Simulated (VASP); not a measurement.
# Ag₂S (space group Fm-3m): computed properties

Level of theory: r2SCAN meta-GGA, VASP's PBE PAW potentials (set 64) (plane waves; VASP).

```
Property                                                               Value
----------------------------------  ----------------------------------------
space group                                                      Fm-3m (225)
cell                                 a = b = c = 6.180 Å, α = β = γ = 90.00°
volume per atom                                                19.67 Å³/atom
band gap (over mesh and band path)  none (metal, semimetal or under 0.01 eV)
density                                                           6.97 g/cm³
```

```xyz
3
Lattice="0.0000 3.0902 3.0902 3.0902 0.0000 3.0902 3.0902 3.0902 0.0000" Properties=species:S:1:pos:R:3 pbc="T T T"
Ag     4.6352     4.6352     4.6352
Ag     1.5451     1.5451     1.5451
S      0.0000     0.0000     0.0000
```

The structure comes from a computed database's Ag2S entry (Fm-3m); how it stands against other phases isn't given here. It was relaxed first. Symmetry was kept, so distortions that lower it aren't found.
